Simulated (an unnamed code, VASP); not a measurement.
## MgBe: VASP beside the unnamed code

INCAR

```
ALGO = Normal
EDIFF = 1E-6
EDIFFG = -0.01
ENCUT = 600
GGA = PE
IBRION = 2
ISIF = 3
ISMEAR = -1
IVDW = 13
LASPH = True
LCHARG = False
LREAL = False
LWAVE = False
NELM = 100
NSW = 60
PREC = Accurate
SIGMA = 0.1
```

KPOINTS

```
k-points
0
Gamma
  6 6 6
```

The input POSCAR:

```
MgBe
1.0
    3.0508990000      0.0000000000      0.0000000000
    0.0000000000      3.0508990000      0.0000000000
    0.0000000000      0.0000000000      3.0508990000
Be Mg
1 1
Direct
    0.5000000000      0.5000000000      0.5000000000
    0.0000000000      0.0000000000      0.0000000000
```

Input for the unnamed code:

```yaml
crystal:
  lattice:
    - [3.050899, 0.0, 0.0]
    - [0.0, 3.050899, 0.0]
    - [0.0, 0.0, 3.050899]
  atoms:
    - { symbol: Be, position: [0.5, 0.5, 0.5] }
    - { symbol: Mg, position: [0.0, 0.0, 0.0] }
  symmetry: { tolerance: 0.0003 }
kpoints:
  mp_grid: { grid: [6, 6, 6], shift: [0, 0, 0] }
magnetization:
  spin_polarized: false
scf:
  occupations: { method: fermi_dirac }
hamiltonian:
  pseudopotentials: { kind: paw }
  xc: pbe
  dispersion: d4
basis:
  ecutwfc: 420
output:
  forces: true
  stress: true
  eigenvalues: true
relax:
  max_steps: 40
  cell: {}
```

The cell was built by a generator and needn't be a form met in nature.

Alike in both runs: task relaxation of cell and atoms; functional PBE; dispersion D4; k mesh 6 × 6 × 6; no spin polarisation.

|  | VASP | unnamed code |
| --- | --- | --- |
| version | VASP 6.6.1 | unnamed code |
| potentials or method | VASP PAW PBE potentials, release 64 (Be, Mg) | PAW plane waves |
| plane-wave cutoff (eV) | 600 | 420 |
| occupations | fermi-dirac, width 0.1 eV | fermi-dirac |
| valence electrons in the cell | 4 | 12 |

The unnamed code gave:

| Quantity | Value |
| --- | --- |
| gap on the k mesh at the Fermi level, each at its own relaxed structure (eV) | none |
| relaxed volume (Å³/atom) | 14.36 |
| relaxed cell length with the largest relative difference (Å) | 3.062 |

Question: What did VASP give for the same quantities?

Answer: gap on the k mesh at the Fermi level, each at its own relaxed structure (eV): none; relaxed volume (Å³/atom): 14.34; relaxed cell length with the largest relative difference (Å): 3.061.

A gap of «none» marks a metal or a gap that the smearing closes. The two sets of potentials don't hold the same shells in valence. The unnamed code warned: «relaxed_geometry_near_dispersion_switch».

Caveats: pairwise dispersion overbinds metals, which lowers pressure and volume.

Time and hardware:

- unnamed code: 2.9 s of wall time on 1 thread of an Arm Neoverse V2, started by `dft run input.yaml --threads 1 --pin off --max-ram 2560MiB --backend cpu --events-out ev --progress --plain --runs-dir out`.

Each time is that of a single run on a host shared with other jobs, which can slow it. The unnamed code's time covers its whole relaxation, of 4 steps. The unnamed code was a development build. These times show the scale of the cost.
